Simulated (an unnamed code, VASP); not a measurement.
**SnPt in two plane-wave programs**

Aim: how closely do two programs agree when they are given the same cell, functional and k mesh? The cell is generated by rule, not measured, and may not be a known phase. The cell is taken from a series of runs on this material, whose earlier steps may have relaxed, scaled, displaced or heated it; both programs get it as it stands.

Calculated with the unnamed code; plane waves, with VASP 6.6.1 beside it; PBE.

The structure was built from a prototype and need not be the compound's stable phase.

## Step 1: Starting point

Symmetry: Cmmm, No. 65, orthorhombic system. Conventional cell: a = 6.850 Å, b = 6.862 Å, c = 3.298 Å, α = 90.00°, β = 90.00°, γ = 90.00°. Nearest to Pt lie 8 Sn at 2.89 to 2.99 Å and 1 Pt at 3.06 Å. Sn has 8 Pt at 2.89 to 2.99 Å and 1 Sn at 3.23 Å nearest. Farther neighbours are not listed.

## Step 2: VASP: zone-centre phonons, PBE

Second derivatives magnify differences that forces hide, and they need a tight electronic threshold.

Lines of VASP's logs that name or quote its potential files are left out.

INCAR reads:

```
SYSTEM = SnPt
PREC = Accurate
ENCUT = 500
EDIFF = 1E-08
NELM = 120
ISMEAR = 1
SIGMA = 0.15
LREAL = .FALSE.
ALGO = Normal
GGA = PE
NBANDS = 30
LASPH = .TRUE.
LORBIT = 11
LWAVE = .FALSE.
LCHARG = .FALSE.
ISIF = 2
IBRION = 8
GGA_COMPAT = .FALSE.
KPAR = 2
```

POSCAR reads:

```
SnPt
1.0
   -3.2982958473      0.0000000000      0.0000000000
    0.0000000000     -3.4312187919     -3.4250353772
    0.0000000000     -3.4312187919      3.4250353772
Pt Sn
2 2
Direct
    0.0000000000      0.4735396533      0.5264603467
    0.0000000000      0.0264603467      0.9735396533
    0.5000000000      0.9853345062      0.4853345062
    0.5000000000      0.5146654938      0.0146654938
```

KPOINTS reads:

```
Automatic mesh
0
Gamma
12 8 8
0 0 0
```

PAW data sets: Pt and Sn_d (PBE family, release 64).

Run with:

```sh
> mpirun -np 2 vasp_std
```

Numbers of over 12 decimals in the logs are rounded to 6 here.

The program printed:

```text
[banner, memory and clock lines left out]
running    2 mpi-ranks, on    1 nodes
 distrk:  each k-point on    1 cores,    2 groups
 distr:  one band on    1 cores,    1 groups

 POSCAR found type information on POSCAR PtSn
 POSCAR found :  2 types and       4 ions
 LDA part: xc-table for (Slater+PW92), standard interpolation
 POSCAR, INCAR and KPOINTS ok, starting setup
 FFT: planning ... GRIDC
 FFT: planning ... GRID_SOFT
 FFT: planning ... GRID
 WAVECAR not read
 entering main loop
       N       E                     dE             d eps       ncg     rms          rms(c)
DAV:   1     0.479996229149E+03    0.48000E+03   -0.22667E+04  9250   0.235E+03
DAV:   2     0.397927289803E+02   -0.44020E+03   -0.42239E+03  9020   0.604E+02
DAV:   3    -0.186279332066E+02   -0.58421E+02   -0.54888E+02  9898   0.173E+02
DAV:   4    -0.211637791646E+02   -0.25358E+01   -0.24769E+01 10248   0.377E+01
DAV:   5    -0.212458184329E+02   -0.82039E-01   -0.82005E-01 11484   0.707E+00    0.950E+00
DAV:   6    -0.208563677826E+02    0.38945E+00   -0.14638E+00  9630   0.814E+00    0.494E+00
DAV:   7    -0.207865885591E+02    0.69779E-01   -0.14347E-01 11410   0.398E+00    0.273E+00
DAV:   8    -0.207672595047E+02    0.19329E-01   -0.59194E-02 10728   0.188E+00    0.333E-01
DAV:   9    -0.207664640450E+02    0.79546E-03   -0.35384E-03 11390   0.710E-01    0.149E-01
DAV:  10    -0.207663874400E+02    0.76605E-04   -0.66900E-04 10788   0.254E-01    0.268E-02
DAV:  11    -0.207663884347E+02   -0.99470E-06   -0.19504E-05 10038   0.379E-02    0.740E-03
DAV:  12    -0.207663892064E+02   -0.77162E-06   -0.24807E-06 11800   0.128E-02    0.237E-03
DAV:  13    -0.207663889615E+02    0.24486E-06   -0.16621E-07 10404   0.321E-03    0.637E-04
DAV:  14    -0.207663889414E+02    0.20118E-07   -0.13206E-08  6262   0.864E-04    0.141E-04
DAV:  15    -0.207663889588E+02   -0.17464E-07   -0.15416E-09  5004   0.351E-04    0.354E-05
DAV:  16    -0.207663889561E+02    0.27931E-08   -0.44761E-10  4962   0.192E-04
   1 F= -.20766389E+02 E0= -.20766798E+02  d E =0.122609E-02
 Linear response reoptimize wavefunctions to high precision
DAV:   1    -0.207663889530E+02    0.30268E-08   -0.19504E-10  4872   0.149E-04
DAV:   2    -0.207663889530E+02   -0.72760E-11   -0.75667E-11  4824   0.756E-05
 Linear response DOF=           6
 Linear response progress:
  Degree of freedom:   1/  6
       N       E                     dE             d eps       ncg     rms          rms(c)
RMM:   1    -0.251418120684E+00   -0.25142E+00   -0.23933E-01 23308   0.220E+00
RMM:   2    -0.251398567763E+00    0.19553E-04   -0.81637E-03 22998   0.403E-01    0.774E-02
RMM:   3    -0.251812134662E+00   -0.41357E-03   -0.13755E-04 24835   0.791E-02    0.469E-02
RMM:   4    -0.252378574658E+00   -0.56644E-03   -0.12544E-04 25029   0.518E-02    0.863E-03
RMM:   5    -0.252355326370E+00    0.23248E-04   -0.21923E-06 25011   0.995E-03    0.654E-03
RMM:   6    -0.252318444392E+00    0.36882E-04   -0.33123E-06 25228   0.720E-03    0.246E-03
RMM:   7    -0.252310168852E+00    0.82755E-05   -0.36871E-07 25113   0.300E-03    0.115E-03
RMM:   8    -0.252313604156E+00   -0.34353E-05   -0.22802E-07 25007   0.182E-03    0.459E-04
RMM:   9    -0.252306152482E+00    0.74517E-05   -0.22723E-08 25503   0.476E-04    0.870E-05
RMM:  10    -0.252305476501E+00    0.67598E-06   -0.23743E-09 27527   0.131E-04    0.326E-05
RMM:  11    -0.252305454505E+00    0.21996E-07    0.23079E-09 25999   0.478E-05    0.113E-05
RMM:  12    -0.252305452110E+00    0.23944E-08   -0.20841E-08 26799   0.198E-05    0.358E-06
 first order change of Fermi-energy  -0.57040E-03
 force on displaced ion       1 direction 1 :  -0.666   0.000  -0.002
 Linear response progress:
  Degree of freedom:   2/  6
       N       E                     dE             d eps       ncg     rms          rms(c)
RMM:   1    -0.269068453407E+00   -0.26907E+00   -0.24760E-01 25082   0.228E+00
RMM:   2    -0.267352442557E+00    0.17160E-02   -0.81140E-03 23853   0.435E-01    0.774E-02
RMM:   3    -0.267653766130E+00   -0.30132E-03   -0.18101E-04 26259   0.964E-02    0.469E-02
RMM:   4    -0.268026570971E+00   -0.37280E-03   -0.13293E-04 26630   0.563E-02    0.835E-03
RMM:   5    -0.268003270409E+00    0.23301E-04   -0.28614E-06 26745   0.117E-02    0.581E-03
RMM:   6    -0.267951611450E+00    0.51659E-04   -0.31953E-06 27035   0.788E-03    0.159E-03
RMM:   7    -0.267955036518E+00   -0.34251E-05   -0.41049E-07 27198   0.280E-03    0.582E-04
RMM:   8    -0.267945944822E+00    0.90917E-05   -0.92508E-09 27066   0.682E-04    0.159E-04
RMM:   9    -0.267944929525E+00    0.10153E-05   -0.23694E-08 27686   0.165E-04    0.412E-05
RMM:  10    -0.267944826008E+00    0.10352E-06    0.29461E-10 28507   0.548E-05    0.219E-05
RMM:  11    -0.267944830464E+00   -0.44563E-08   -0.54042E-09 27892   0.297E-05    0.751E-06
 first order change of Fermi-energy  -0.12116E-05
 force on displaced ion       1 direction 2 :   0.000  -0.995  -0.000
 Linear response progress:
  Degree of freedom:   3/  6
       N       E                     dE             d eps       ncg     rms          rms(c)
RMM:   1    -0.268729247426E+00   -0.26873E+00   -0.24584E-01 15543   0.227E+00
RMM:   2    -0.267028190570E+00    0.17011E-02   -0.64108E-03 15467   0.389E-01    0.846E-02
RMM:   3    -0.267354040440E+00   -0.32585E-03   -0.18338E-04 16257   0.889E-02    0.509E-02
RMM:   4    -0.267668500314E+00   -0.31446E-03   -0.86411E-05 16446   0.458E-02    0.222E-02
RMM:   5    -0.267762461516E+00   -0.93961E-04   -0.21243E-05 16584   0.207E-02    0.624E-03
RMM:   6    -0.267749457717E+00    0.13004E-04   -0.84060E-07 16238   0.494E-03    0.370E-03
RMM:   7    -0.267725636771E+00    0.23821E-04   -0.61810E-07 16411   0.415E-03    0.788E-04
RMM:   8    -0.267720036742E+00    0.56000E-05   -0.34252E-08 16677   0.119E-03    0.359E-04
RMM:   9    -0.267715152844E+00    0.48839E-05   -0.89702E-09 16878   0.317E-04    0.101E-04
RMM:  10    -0.267714221809E+00    0.93104E-06   -0.67613E-08 18241   0.123E-04    0.467E-05
RMM:  11    -0.267714298766E+00   -0.76957E-07   -0.16730E-08 17197   0.548E-05    0.129E-05
RMM:  12    -0.267714382348E+00   -0.83582E-07   -0.15422E-08 18429   0.252E-05    0.460E-06
RMM:  13    -0.267714420702E+00   -0.38354E-07   -0.34300E-09 16420   0.133E-05    0.126E-06
RMM:  14    -0.267714434594E+00   -0.13892E-07    0.65356E-10 13561   0.105E-05    0.238E-07
RMM:  15    -0.267714437110E+00   -0.25159E-08   -0.86855E-10  7597   0.956E-06    0.123E-07
 first order change of Fermi-energy  -0.22333E+00
 force on displaced ion       1 direction 3 :   0.000  -0.000  -2.643
 Linear response progress:
  Degree of freedom:   4/  6
       N       E                     dE             d eps       ncg     rms          rms(c)
RMM:   1    -0.206363595724E+00   -0.20636E+00    0.72832E-01 15802   0.119E+01
RMM:   2    -0.211614598287E+00   -0.52510E-02   -0.15385E-02 24207   0.816E-01    0.549E-02
RMM:   3    -0.211546275084E+00    0.68323E-04   -0.11158E-03 24931   0.203E-01    0.269E-02
RMM:   4    -0.211305640275E+00    0.24063E-03   -0.92636E-05 26599   0.650E-02    0.119E-02
RMM:   5    -0.211213536583E+00    0.92104E-04   -0.11085E-05 26130   0.193E-02    0.415E-03
RMM:   6    -0.211189684058E+00    0.23853E-04   -0.11019E-06 26527   0.696E-03    0.117E-03
RMM:   7    -0.211191089355E+00   -0.14053E-05   -0.14567E-07 26975   0.226E-03    0.921E-04
RMM:   8    -0.211193553709E+00   -0.24644E-05    0.28562E-08 26899   0.969E-04    0.682E-05
RMM:   9    -0.211193342957E+00    0.21075E-06    0.73518E-08 28414   0.407E-04    0.352E-05
RMM:  10    -0.211193340073E+00    0.28844E-08    0.61874E-08 28439   0.193E-04    0.106E-05
 first order change of Fermi-energy   0.67610E-04
 force on displaced ion       3 direction 1 :  -1.103   0.001   0.000
 Linear response progress:
  Degree of freedom:   5/  6
       N       E                     dE             d eps       ncg     rms          rms(c)
RMM:   1    -0.218820834003E+00   -0.21882E+00    0.73454E-01 10500   0.120E+01
RMM:   2    -0.224743460580E+00   -0.59226E-02   -0.17696E-02 16104   0.872E-01    0.751E-02
RMM:   3    -0.224647553647E+00    0.95907E-04   -0.14104E-03 16681   0.231E-01    0.354E-02
RMM:   4    -0.224390814492E+00    0.25674E-03   -0.15692E-04 17900   0.796E-02    0.151E-02
RMM:   5    -0.224276416862E+00    0.11440E-03   -0.14996E-05 17412   0.233E-02    0.503E-03
RMM:   6    -0.224241143781E+00    0.35273E-04   -0.35990E-06 17587   0.870E-03    0.114E-03
RMM:   7    -0.224243830899E+00   -0.26871E-05    0.10797E-07 17910   0.304E-03    0.614E-04
RMM:   8    -0.224246988198E+00   -0.31573E-05    0.13652E-07 17916   0.130E-03    0.255E-04
RMM:   9    -0.224246663557E+00    0.32464E-06    0.14312E-07 18259   0.580E-04    0.568E-05
RMM:  10    -0.224246543902E+00    0.11965E-06    0.47186E-07 19043   0.276E-04    0.276E-05
RMM:  11    -0.224246251325E+00    0.29258E-06    0.23740E-07 17966   0.149E-04    0.154E-05
RMM:  12    -0.224246120527E+00    0.13080E-06    0.13111E-07 18707   0.823E-05    0.102E-05
RMM:  13    -0.224246143036E+00   -0.22510E-07    0.59368E-08 18334   0.454E-05    0.265E-06
RMM:  14    -0.224246100659E+00    0.42377E-07    0.40416E-08 16916   0.280E-05    0.845E-07
RMM:  15    -0.224246093838E+00    0.68218E-08    0.13414E-08 18521   0.184E-05    0.580E-07
 first order change of Fermi-energy  -0.39308E-01
 force on displaced ion       3 direction 2 :   0.000  -4.112   0.000
 Linear response progress:
  Degree of freedom:   6/  6
       N       E                     dE             d eps       ncg     rms          rms(c)
RMM:   1    -0.218670740533E+00   -0.21867E+00    0.77537E-01 16992   0.123E+01
RMM:   2    -0.224592935939E+00   -0.59222E-02   -0.16961E-02 26102   0.853E-01    0.694E-02
RMM:   3    -0.224496990268E+00    0.95946E-04   -0.13022E-03 26780   0.224E-01    0.327E-02
RMM:   4    -0.224252327809E+00    0.24466E-03   -0.13238E-04 28567   0.772E-02    0.159E-02
RMM:   5    -0.224169616553E+00    0.82711E-04   -0.13410E-05 27516   0.253E-02    0.101E-02
RMM:   6    -0.224107797531E+00    0.61819E-04   -0.10016E-06 27654   0.113E-02    0.282E-03
RMM:   7    -0.224092297752E+00    0.15500E-04    0.43536E-07 28760   0.377E-03    0.583E-04
RMM:   8    -0.224097088398E+00   -0.47906E-05   -0.12715E-06 29137   0.133E-03    0.266E-04
RMM:   9    -0.224097577492E+00   -0.48909E-06   -0.44299E-07 29164   0.595E-04    0.432E-05
RMM:  10    -0.224097485220E+00    0.92272E-07   -0.36728E-07 30760   0.280E-04    0.265E-05
RMM:  11    -0.224097268276E+00    0.21694E-06   -0.12291E-07 29459   0.142E-04    0.134E-05
RMM:  12    -0.224097184578E+00    0.83698E-07   -0.11490E-07 30444   0.772E-05    0.456E-06
RMM:  13    -0.224097157134E+00    0.27445E-07   -0.10324E-07 30035   0.420E-05    0.198E-06
RMM:  14    -0.224097109393E+00    0.47741E-07   -0.49165E-08 29108   0.273E-05    0.437E-07
RMM:  15    -0.224097103811E+00    0.55820E-08   -0.33750E-08 27173   0.174E-05    0.353E-07
 first order change of Fermi-energy  -0.18779E-04
 force on displaced ion       3 direction 3 :   0.000   0.000  -3.518
 Linear response finished
```

Hardware: 2 MPI ranks of Intel Xeon at 2.60GHz (Ice Lake), shared host.

[end of part 1 of 2]

[Lines on the potential files, build, host, timing and source positions are cut from VASP's logs without a mark.]

[Logs are printed without paths, hosts, clocks, repeated set-up lines and the standing remarks that a program may print on its own settings, such as how far it seeks lower states.]

[Hosts, paths, dates, database ids (printed as entryN), source tags and the programs' standing remarks are cut or masked in the printed files.]

[VASP runs that did not converge can be left out without a line of their own.]
